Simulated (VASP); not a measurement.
Calculation: PBE GGA, VASP's PBE PAW potentials (set 64) (plane waves; VASP).

A VASP calculation is set up with these files.

File POSCAR:
```
Mg2Si
1
    0.0000000000     3.2385000000     3.2385000000
    3.2385000000     0.0000000000     3.2385000000
    3.2385000000     3.2385000000     0.0000000000
Mg Si
2 1
Direct
  0.2500000000   0.2500000000   0.2500000000
  0.7500000000   0.7500000000   0.7500000000
  0.0000000000   0.0000000000   0.0000000000
```

**KPOINTS**
```
Automatic mesh
0
Gamma
6 6 6
0 0 0
```

**INCAR**
```
LASPH=.TRUE.   ! aspherical one-centre terms
EDIFF=1E-6
ALGO=Normal   ! blocked Davidson
GGA=PE   ! PBE
NELM=100
ENCUT=400   ! plane-wave cut-off (eV)
ISMEAR=0   ! Gaussian
PREC=Accurate
LWAVE=.FALSE.
ISIF=2   ! forces and stress, cell fixed
SIGMA=0.05
SYSTEM=Mg2Si
LREAL=.FALSE.   ! projection in real space or not
LCHARG=.FALSE.
```

POTCAR, in this order: Mg Si (PBE.64 set). Program: vasp_std.

The resulting files:

OSZICAR:
```
       N       E                     dE             d eps       ncg     rms          rms(c)
DAV:   1     0.477021190924E+01    0.47702E+01   -0.23893E+03   256   0.584E+02
DAV:   2    -0.918021659869E+01   -0.13950E+02   -0.13689E+02   392   0.576E+01
DAV:   3    -0.942570575906E+01   -0.24549E+00   -0.24549E+00   336   0.984E+00
DAV:   4    -0.942668503477E+01   -0.97928E-03   -0.97928E-03   400   0.709E-01
DAV:   5    -0.942668679842E+01   -0.17637E-05   -0.17638E-05   344   0.245E-02    0.340E+00
DAV:   6    -0.892952049035E+01    0.49717E+00   -0.13004E+00   296   0.465E+00    0.187E+00
DAV:   7    -0.886375339882E+01    0.65767E-01   -0.39218E-01   336   0.278E+00    0.886E-01
DAV:   8    -0.886346507399E+01    0.28832E-03   -0.11592E-02   272   0.790E-01    0.228E-01
DAV:   9    -0.886345921383E+01    0.58602E-05   -0.17185E-04   376   0.998E-02    0.155E-01
DAV:  10    -0.886355468629E+01   -0.95472E-04   -0.22904E-04   288   0.854E-02    0.601E-02
DAV:  11    -0.886354817810E+01    0.65082E-05   -0.10388E-05   304   0.169E-02    0.335E-02
DAV:  12    -0.886354623792E+01    0.19402E-05   -0.17688E-05   272   0.195E-02    0.571E-03
DAV:  13    -0.886354632785E+01   -0.89932E-07   -0.55327E-07   240   0.485E-03
   1 F= -.88635463E+01 E0= -.88635460E+01  d E =-.606303E-06
```

File OUTCAR:
```
------------------------ aborting loop because EDIFF is reached ----------------------------------------
  FORCE on cell =-STRESS in cart. coord.  units (eV):
  Direction    XX          YY          ZZ          XY          YZ          ZX
  --------------------------------------------------------------------------------------
  Total       -1.1452108     -1.1452108     -1.1452108      0.0000000      0.0000000     -0.0000000
  in kB      -27.0106042    -27.0106042    -27.0106042      0.0000000      0.0000000     -0.0000000
  external PRESSURE =     -27.0106042 kB  Pullay stress =       0.0000000 kB
  volume of cell :       67.93
      direct lattice vectors                 reciprocal lattice vectors
     0.000000000  3.238500000  3.238500000    -0.154392466  0.154392466  0.154392466
     3.238500000  0.000000000  3.238500000     0.154392466 -0.154392466  0.154392466
     3.238500000  3.238500000  0.000000000     0.154392466  0.154392466 -0.154392466
  FREE ENERGIE OF THE ION-ELECTRON SYSTEM (eV)
  ---------------------------------------------------
  free  energy   TOTEN  =        -8.8635463279 eV

  energy  without entropy=       -8.8635457216  energy(sigma->0) =       -8.86354602
```
(Selected blocks of OUTCAR.)

The compound is Mg2Si in the antifluorite structure. The cell was not relaxed at this level.
